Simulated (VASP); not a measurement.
# GaBiH2 in VASP: a series of runs

Runs on GaBiH2. Level: PBE+D3(BJ). Tasks: single point.

All numbers are computed with VASP 6.6.1; they aren't measurements. Logs are shortened: lines on timing, memory, paths and dates and some standing lists are left out, and cuts for length are marked.

**1. The structure**

The cell holds a slab with vacuum, 4 atoms: a = 4.409 Å, b = 4.409 Å, c = 32.000 Å, α = 90.00°, β = 90.00°, γ = 120.00°.

The cell was built by a generator and needn't be a form met in nature.

**2. Single point, PBE+D3(BJ)**

Input file INCAR:

```
  PREC = Accurate
  ENCUT = 520
  EDIFF = 1E-7
  ISMEAR = 0
  SIGMA = 0.1
  LREAL = False
  LASPH = True
  NELM = 60
  ALGO = Fast
  ISIF = 2
  LWAVE = False
  LCHARG = True
  LDIPOL = True
  IDIPOL = 3
  DIPOL = 0.5 0.5 0.498
  GGA = PE
  IVDW = 12
  LELF = True
  LVHAR = True
  LVACPOTAV = True
  NBANDS = 23
```

Input file KPOINTS:

```
regular mesh
0
Gamma
  6 6 1
```

Input file POSCAR:

```
GaBiH2
1.0
    4.4091000000      0.0000000000      0.0000000000
   -2.2045500000      3.8183926078      0.0000000000
    0.0000000000      0.0000000000     32.0000000000
Ga Bi H
1 1 2
Direct
    0.3333333333      0.6666666667      0.5140625000
    0.6666666667      0.3333333333      0.4859375000
    0.3333333333      0.6666666667      0.5618750000
    0.6666666667      0.3333333333      0.4300000000
```

Potentials or basis: VASP PAW PBE potentials, release 64 (Ga_d, Bi_d, H).

The run is started by

```
> cat potpaw_PBE.64/Ga_d/POTCAR potpaw_PBE.64/Bi_d/POTCAR potpaw_PBE.64/H/POTCAR > POTCAR
> mpirun -np 1 vasp_std > vasp.out
```

OUTCAR:

```text
PREC = Accurate
   ENCUT = 520
   EDIFF = 1E-7
   ISMEAR = 0
   LREAL = False
   LASPH = True
   NELM = 60
   ISIF = 2
   GGA = PE
   IVDW = 12
 IVDW          = 12

 ion  position               nearest neighbor table
   1  0.333  0.667  0.514-   3 1.53   2 2.70   2 2.70   2 2.70
   2  0.667  0.333  0.486-   4 1.79   1 2.70   1 2.70   1 2.70
   3  0.333  0.667  0.562-   1 1.53
   4  0.667  0.333  0.430-   2 1.79

  LATTYP: Found a hexagonal cell.
 ALAT       =     4.4091000000
 C/A-ratio  =     7.2577169944

  Lattice vectors:

 A1 = (   4.4091000000,   0.0000000000,   0.0000000000)
 A2 = (  -2.2045500000,   3.8183926078,   0.0000000000)
 A3 = (   0.0000000000,   0.0000000000,  32.0000000000)

Analysis of symmetry for initial positions (statically):
=====================================================================
 Subroutine PRICEL returns:
 Original cell was already a primitive cell.

 Routine SETGRP: Setting up the symmetry group for a
 hexagonal supercell.

 Subroutine GETGRP returns: Found  6 space group operations
 (whereof  6 operations were pure point group operations)
 out of a pool of 24 trial point group operations.

The static configuration has the point symmetry C_3v.

Analysis of symmetry for dynamics (positions and initial velocities):
=====================================================================
 Subroutine PRICEL returns:
 Original cell was already a primitive cell.

 Routine SETGRP: Setting up the symmetry group for a
 hexagonal supercell.

 Subroutine GETGRP returns: Found  6 space group operations
 (whereof  6 operations were pure point group operations)
 out of a pool of 24 trial point group operations.

The dynamic configuration has the point symmetry C_3v.

 Subroutine INISYM returns: Found  6 space group operations
 (whereof  6 operations are pure point group operations),
 and found     1 'primitive' translations

----------------------------------------------------------------------------------------

                                     Primitive cell

  volume of cell :     538.7416

  direct lattice vectors                    reciprocal lattice vectors
     4.409100000  0.000000000  0.000000000     0.226803656  0.130945152  0.000000000
    -2.204550000  3.818392608  0.000000000     0.000000000  0.261890304  0.000000000
     0.000000000  0.000000000 32.000000000     0.000000000  0.000000000  0.031250000

  length of vectors
     4.409100000  4.409100000 32.000000000     0.261890304  0.261890304  0.031250000

[... 76 lines left out ...]
   PSTRESS=    0.0 pullay stress
   NELECT =      30.0000    total number of electrons
   NUPDOWN=      -1.0000    fix difference up-down
   EMIN   =  10.00;   EMAX   =-10.00  energy-range for DOS
   EFERMI =   0.00;   METHOD = LEGACY
   ISMEAR =     0;   SIGMA  =   0.10  broadening in eV -4-tet -1-fermi 0-gaus
   EFERMI_NEDOS =   21; number of points for ismear=-14 and -15
   IALGO  =     68    algorithm
   IMIX   =      4    mixing-type and parameters
     AMIX     =   0.40;   BMIX     =  1.00
     AMIX_MAG =   1.60;   BMIX_MAG =  1.00
  volume/ion in A,a.u.               =     134.69       908.90
  Fermi-wavevector in a.u.,A,eV,Ry     =   0.625156  1.181374  5.317429  0.390820
  Thomas-Fermi vector in A             =   1.685963
   LORBIT       =      0    0 simple, 1 ext, 2 COOP (PROOUT), +10 PAW based schemes
   GGA     = PE    functional components
   LHFCALC =     F    Hartree Fock is set to
   AEXX    =    0.0000 exact exchange contribution
   IVDW    =    12    specifies the selected vdW correction
   LEPSILON=     F    determine dielectric tensor
   LRPA    =     F    only Hartree local field effects (RPA)
 non-spin polarized calculation
 RMM-DIIS sequential band-by-band and
 Gauss-broadening in eV      SIGMA  =   0.10
  energy-cutoff  :      520.00
  volume of cell :      538.74
 maximum number of plane-waves:     14530
 NGX is ok and might be reduce to    36
   NGX = 17   NGY = 17   NGZ =119

 dipolmoment           0.000000      0.000000     -0.000003 electrons x Angstroem

 number of electron      30.0000003 magnetization

 dipolmoment           0.000000      0.000000      0.042207 electrons x Angstroem

 Free energy of the ion-electron system (eV)
  ---------------------------------------------------
  ext. energy  EPLUGINS =         0.00000000
  ---------------------------------------------------
  free energy    TOTEN  =       -12.49341579 eV

  energy without entropy =      -12.49341150  energy(sigma->0) =      -12.49341365

 E-fermi :  -3.3061     XC(G=0):  -1.6006

 val. band max:       -3.5757194920   @ k =   0.0000   0.0000   0.0000
 cond. band min:      -3.0489342947   @ k =   0.0000   0.0000   0.0000
 fundamental gap:      0.5267851973
 Fermi energy:        -3.3061450406

 k-point     1 :       0.0000    0.0000    0.0000
  band No.  band energies     occupation
      1     -25.9939      2.00000
      2     -25.9151      2.00000
      3     -25.9151      2.00000
      4     -25.8744      2.00000
      5     -25.8744      2.00000
      6     -18.2443      2.00000
[... 171 lines left out ...]
     22       3.4165      0.00000
     23       3.5710      0.00000

------------------------ aborting loop because EDIFF is reached ----------------------------------------

 vacuum level on the upper side and lower side of the slab       (xc-potential included)         0.047        -0.240

 Edisp (eV)   -0.37528

 E8    (eV) :    -0.1782

  FORCE on cell =-STRESS in cart. coord.  units (eV):
  Direction    XX          YY          ZZ          XY          YZ          ZX
  --------------------------------------------------------------------------------------
  -------------------------------------------------------------------------------------
  Total       1.10784     1.10784     0.56070     0.00000     0.00000     0.00000
  in kB       3.29463     3.29463     1.66749     0.00000     0.00000     0.00000
  external pressure =        2.75 kB  Pullay stress =        0.00 kB

 VOLUME and BASIS-vectors are now :
 -----------------------------------------------------------------------------
  energy-cutoff  :      520.00
  volume of cell :      538.74
      direct lattice vectors                 reciprocal lattice vectors
     4.409100000  0.000000000  0.000000000     0.226803656  0.130945152  0.000000000
    -2.204550000  3.818392608  0.000000000     0.000000000  0.261890304  0.000000000
     0.000000000  0.000000000 32.000000000     0.000000000  0.000000000  0.031250000

 POSITION                                       TOTAL-FORCE (eV/Angst)
 -----------------------------------------------------------------------------------
     -0.00000      2.54560     16.45000        -0.000000     -0.000000     -0.562310
      2.20455      1.27280     15.55000         0.000000      0.000000      0.020579
     -0.00000      2.54560     17.98000         0.000000      0.000000      0.491996
      2.20455      1.27280     13.76000         0.000000      0.000000      0.049736
 -----------------------------------------------------------------------------------
    total drift:                                0.000000     -0.000001     -0.001979

  FREE ENERGIE OF THE ION-ELECTRON SYSTEM (eV)
  ---------------------------------------------------
  free  energy   TOTEN  =       -12.8686965571 eV

  energy  without entropy=      -12.8686922702  energy(sigma->0) =      -12.86869441

 vacuum level on the upper side and lower side of the slab         1.348         0.895
```

Run time: 3.7 min. Hardware: 1 thread of Intel Xeon Platinum 8259CL at 2.50GHz (Skylake/Cascade Lake), shared host; peak memory 0.72 GiB.

What came out:

- Free energy: -12.8687 eV
- Largest force: 0.562 eV/Å
- Band gap on the k mesh: 0.53 eV, direct
- Dispersion energy per atom: -0.094 eV
- Ionisation potential of the upper face: 4.92 eV

Forces in eV/Å, atoms in the order of the input:
```
Ga   0.000  0.000 -0.562
Bi   0.000  0.000  0.021
H    0.000  0.000  0.492
H    0.000  0.000  0.050
```

Levels at points of the mesh, in eV from the valence-band top:
| k point | band 11 | band 12 | band 13 | band 14 | band 15 | band 16 | band 17 | band 18 | band 19 | band 20 |
| --- | --- | --- | --- | --- | --- | --- | --- | --- | --- | --- |
| (0.00, 0.00, 0.00) | -11.69 | -5.89 | -2.75 | 0.00 | 0.00 | 0.53 | 3.05 | 3.99 | 3.99 | 4.24 |
| (0.50, 0.00, 0.00) | -10.75 | -6.58 | -3.70 | -2.64 | -1.35 | 1.61 | 3.03 | 4.15 | 5.92 | 6.01 |

Caveat: spin-orbit coupling is left out, which as a rule narrows the gap of such compounds by several tenths of an eV. A hybrid or GW would open this gap; PBE tends to underestimate it.

**3. Single point, PBE+D3(BJ) (strain along x +0.020, atoms relaxed)**

Input file INCAR:

```
SYSTEM = GaBiH2
  PREC = Accurate
  ENCUT = 520
  EDIFF = 1E-6
  ISMEAR = 0
  SIGMA = 0.02
  LREAL = .FALSE.
  LASPH = .TRUE.
  NELM = 100
  ALGO = Normal
  ISIF = 2
  LWAVE = .FALSE.
  LCHARG = .TRUE.
  LDIPOL = .TRUE.
  IDIPOL = 3
  DIPOL = 0.5 0.5 0.498
  GGA = PE
  IVDW = 12
  LELF = .TRUE.
  LVHAR = .TRUE.
  LVACPOTAV = .TRUE.
  NBANDS = 23
```

Input file KPOINTS:

```
regular mesh
0
G
  9 9 1
  0 0 0
```

Input file POSCAR:

```
GaBiH2
1.0
    4.6280260047      0.0000000000      0.0000000000
   -2.3140130023      3.9294000877      0.0000000000
    0.0000000000      0.0000000000     32.0000000000
Ga Bi H
1 1 2
Direct
    0.3337384928      0.6674769856      0.5120990575
    0.6690499306      0.3380998612      0.4872571876
    0.3302567668      0.6605135336      0.5612707767
    0.6669548098      0.3339096196      0.4312479783
```

Potentials or basis: VASP PAW PBE potentials, release 64 (Ga_d, Bi_d, H).

The run is started by

```
> cat potpaw_PBE.64/Ga_d/POTCAR potpaw_PBE.64/Bi_d/POTCAR potpaw_PBE.64/H/POTCAR > POTCAR
> mpirun -np 1 vasp_std > vasp.out
```

OUTCAR:

```text
SYSTEM = GaBiH2
   PREC = Accurate
   ENCUT = 520
   EDIFF = 1E-6
   ISMEAR = 0
   LREAL = .FALSE.
   LASPH = .TRUE.
   NELM = 100
   ISIF = 2
   GGA = PE
   IVDW = 12
 IVDW          = 12

 ion  position               nearest neighbor table
   1  0.334  0.667  0.512-   3 1.57   2 2.75   2 2.77   2 2.77
   2  0.669  0.338  0.487-   4 1.79   1 2.75   1 2.77   1 2.77
   3  0.330  0.661  0.561-   1 1.57
   4  0.667  0.334  0.431-   2 1.79

  Warning from LATTYP: Monoclinic adjustment (A1->A3, A2->A1, A3->A2)!
  LATTYP: Found a base centered orthorhombic cell.
 ALAT       =     4.6280260047
 B/A-ratio  =     1.6980890270
 C/A-ratio  =     6.9143950288

  Lattice vectors:

 A1 = (   2.3140130023,  -3.9294000877,   0.0000000000)
 A2 = (   2.3140130024,   3.9294000877,   0.0000000000)
 A3 = (   0.0000000000,   0.0000000000,  32.0000000000)

Analysis of symmetry for initial positions (statically):
=====================================================================
 Subroutine PRICEL returns:
 Original cell was already a primitive cell.

 Routine SETGRP: Setting up the symmetry group for a
 base centered orthorhombic supercell.

 Subroutine GETGRP returns: Found  2 space group operations
 (whereof  2 operations were pure point group operations)
 out of a pool of  8 trial point group operations.

The static configuration has the point symmetry C_1h.

Analysis of symmetry for dynamics (positions and initial velocities):
=====================================================================
 Subroutine PRICEL returns:
 Original cell was already a primitive cell.

 Routine SETGRP: Setting up the symmetry group for a
 base centered orthorhombic supercell.

 Subroutine GETGRP returns: Found  2 space group operations
 (whereof  2 operations were pure point group operations)
 out of a pool of  8 trial point group operations.

The dynamic configuration has the point symmetry C_1h.

 Subroutine INISYM returns: Found  2 space group operations
 (whereof  2 operations are pure point group operations),
 and found     1 'primitive' translations

[... 126 lines left out ...]
   LEPSILON=     F    determine dielectric tensor
   LRPA    =     F    only Hartree local field effects (RPA)
 non-spin polarized calculation
 Gauss-broadening in eV      SIGMA  =   0.02
  energy-cutoff  :      520.00
  volume of cell :      581.93
 maximum number of plane-waves:     15745
   NGX = 17   NGY = 17   NGZ =119

 dipolmoment           0.000000      0.000000     -0.000003 electrons x Angstroem

 number of electron      30.0000000 magnetization

 dipolmoment           0.000000      0.000000      0.044246 electrons x Angstroem

 Free energy of the ion-electron system (eV)
  ---------------------------------------------------
  ext. energy  EPLUGINS =         0.00000000
  ---------------------------------------------------
  free energy    TOTEN  =       -12.58301739 eV

  energy without entropy =      -12.58301739  energy(sigma->0) =      -12.58301739

 E-fermi :  -3.8740     XC(G=0):  -1.5472

 val. band max:       -3.9782357060   @ k =   0.0000   0.0000   0.0000
 cond. band min:      -3.7901981675   @ k =   0.0000   0.0000   0.0000
 fundamental gap:      0.1880375385
 Fermi energy:        -3.8739906242

 k-point     1 :       0.0000    0.0000    0.0000
  band No.  band energies     occupation
      1     -26.1929      2.00000
      2     -26.1218      2.00000
      3     -26.1202      2.00000
      4     -26.0951      2.00000
      5     -26.0938      2.00000
      6     -18.4057      2.00000
[... 613 lines left out ...]
     22       2.8274      0.00000
     23       3.0389      0.00000

 [... further k-points ...]

------------------------ aborting loop because EDIFF is reached ----------------------------------------

 vacuum level on the upper side and lower side of the slab       (xc-potential included)         0.007        -0.262

 Edisp (eV)   -0.34527

 E8    (eV) :    -0.1636

  FORCE on cell =-STRESS in cart. coord.  units (eV):
  Direction    XX          YY          ZZ          XY          YZ          ZX
  --------------------------------------------------------------------------------------
  -------------------------------------------------------------------------------------
  Total      -0.56431    -0.23254    -0.07950    -0.00000    -0.00151    -0.00000
  in kB      -1.55366    -0.64023    -0.21889    -0.00000    -0.00415    -0.00000
  external pressure =       -0.80 kB  Pullay stress =        0.00 kB

 VOLUME and BASIS-vectors are now :
 -----------------------------------------------------------------------------
  energy-cutoff  :      520.00
  volume of cell :      581.93
      direct lattice vectors                 reciprocal lattice vectors
     4.628026005  0.000000000  0.000000000     0.216074845  0.127245887  0.000000000
    -2.314013002  3.929400088  0.000000000     0.000000000  0.254491774  0.000000000
     0.000000000  0.000000000 32.000000000     0.000000000  0.000000000  0.031250000

 POSITION                                       TOTAL-FORCE (eV/Angst)
 -----------------------------------------------------------------------------------
      0.00000      2.62278     16.38717         0.000000      0.000025      0.025001
      2.31401      1.32853     15.59223         0.000000      0.001171     -0.013158
      0.00000      2.59542     17.96066        -0.000000     -0.000908     -0.019543
      2.31401      1.31206     13.79994        -0.000000     -0.000287      0.007699
 -----------------------------------------------------------------------------------
    total drift:                                0.000001      0.000808      0.001415

  FREE ENERGIE OF THE ION-ELECTRON SYSTEM (eV)
  ---------------------------------------------------
  free  energy   TOTEN  =       -12.9282856101 eV

  energy  without entropy=      -12.9282856101  energy(sigma->0) =      -12.92828561

 vacuum level on the upper side and lower side of the slab         1.278         0.838
```

OSZICAR:

```text
N       E                     dE             d eps       ncg     rms          rms(c)
DAV:   1     0.170080821833E+03    0.17008E+03   -0.12351E+04  1550   0.928E+02
DAV:   2     0.146932797178E+01   -0.16861E+03   -0.16292E+03  1381   0.234E+02
DAV:   3    -0.127097137717E+02   -0.14179E+02   -0.14115E+02  1488   0.800E+01
[... 13 lines left out ...]
DAV:  17    -0.125829733947E+02   -0.52560E-04   -0.13890E-06  1077   0.523E-03    0.869E-04
DAV:  18    -0.125830002524E+02   -0.26858E-04   -0.69815E-07  1245   0.287E-03    0.408E-04
DAV:  19    -0.125830125018E+02   -0.12249E-04   -0.28047E-07  1223   0.201E-03    0.176E-04
DAV:  20    -0.125830150923E+02   -0.25906E-05   -0.35989E-08  1218   0.115E-03    0.895E-05
DAV:  21    -0.125830167845E+02   -0.16922E-05   -0.29732E-08  1147   0.625E-04    0.458E-05
DAV:  22    -0.125830173880E+02   -0.60348E-06   -0.66608E-09   904   0.448E-04
   1 F= -.12928286E+02 E0= -.12928286E+02  d E =-.331783E-11
```

stdout:

```text
POSCAR found type information on POSCAR GaBiH
 POSCAR found :  3 types and       4 ions
 scaLAPACK will be used
 LDA part: xc-table for (Slater+PW92), standard interpolation
 POSCAR, INCAR and KPOINTS ok, starting setup
 FFT: planning ... GRIDC
 FFT: planning ... GRID_SOFT
 FFT: planning ... GRID
 WAVECAR not read
 entering main loop
```

It took 8.1 min on 1 thread of Intel Xeon Platinum 8259CL at 2.50GHz (Skylake/Cascade Lake), shared host; peak memory 0.92 GiB.

Results:

* Free energy: -12.9283 eV
* Largest force: 0.025 eV/Å
* Band gap on the k mesh: 0.19 eV, direct
* Dispersion energy per atom: -0.086 eV
* Ionisation potential of the upper face: 5.26 eV

Forces on the atoms (eV/Å):
```
Ga   0.000  0.000  0.025
Bi   0.000  0.001 -0.013
H    0.000 -0.001 -0.020
H    0.000  0.000  0.008
```

Caveat: spin-orbit coupling is left out, which as a rule narrows the gap of such compounds by several tenths of an eV.
